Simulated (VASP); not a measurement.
Input of a VASP 6.6.1 run:

The input INCAR:

```
ALGO = Normal
EDIFF = 1E-6
ENCUT = 520
GGA = PE
ISIF = 2
ISMEAR = 0
ISPIN = 2
LASPH = True
LCHARG = False
LDAU = True
LDAUJ = 0 0
LDAUL = 3 -1
LDAUPRINT = 1
LDAUTYPE = 2
LDAUU = 4 0
LMAXMIX = 6
LORBIT = 11
LREAL = False
LWAVE = False
MAGMOM = 4 -4 0 0
NBANDS = 39
NELM = 150
PREC = Accurate
SIGMA = 0.05
```

The input KPOINTS:

```
k-points
0
Gamma
  6 6 6
```

Contents of POSCAR:

```
HoO
1.0
    0.0000000000      2.7574736800      2.7574736800
    2.7574736800      0.0000000000      2.7574736800
    2.7574736800      2.7574736800      0.0000000000
Ho O
2 2
Direct
    0.0000000000      0.0000000000      0.0000000000
    0.5000000000      0.5000000000      0.5000000000
    0.2500000000      0.2500000000      0.2500000000
    0.7500000000      0.7500000000      0.7500000000
```

Potentials or basis: VASP PAW PBE potentials, release 64 (Ho, O).

The run is started by

```sh
$ cat potpaw_PBE.64/Ho/POTCAR potpaw_PBE.64/O/POTCAR > POTCAR
$ mpirun -np 1 vasp_std > vasp.out
```

Question: Estimate the pressure.

Answer: 56.0 GPa.

Question: Estimate the net moment.

Answer: 0.00 μB per cell.

Eigenvalues of the final occupation matrices:
```
    site  spin  trace                         eigenvalues
site 1 f     1   6.91  0.98 0.98 0.98 0.99 0.99 0.99 1.00
site 1 f     2   3.71  0.01 0.01 0.01 0.90 0.90 0.90 1.00
site 2 f     1   3.71  0.01 0.01 0.01 0.90 0.90 0.90 1.00
site 2 f     2   6.91  0.98 0.98 0.98 0.99 0.99 0.99 1.00
```

Caveat: the magnetic or orbital state may not be the lowest; the pressure on the cell as given is tens of GPa; spin-orbit coupling is left out, which moves the levels of the heavy elements. The state reached can hang on the start; a lower one may exist.

Run time: the PBE+U single point behind this (4 atoms in its input) took 2.5 min of wall time on one MPI rank of AMD EPYC 9R45 (Zen 5). The host was shared, so the time is rough.
